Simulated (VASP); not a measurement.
A 63-atom supercell of Ge (diamond) holds O on the Ge site with a neighbouring Ge vacancy in charge state -1. It is relaxed twice, with the total moment held at 1 and at 3 μB. Calculation: PBE GGA, VASP's PBE PAW potentials (set 64) (plane waves; VASP). Numerical set-up: PREC = Normal, LREAL = Auto, ISYM = 0, NELECT = 255.0, EDIFF = 1E-5, 400 eV cut-off, 1×1×1 Γ-centred mesh, Gaussian smearing of 0.050 eV, potentials Ge O.

The cell is charged, with a uniform compensating background. The supercell is sampled at Γ alone, which is coarse: total energies, pressure and levels can be off, energies of defects by several tenths of an eV.

Q: Which spin state lies lower, and by how much?

A: The state with 1 μB lies lower, by 0.04 eV. That is within the error of the method.

The cell is a supercell with a defect, built from Ge (diamond).
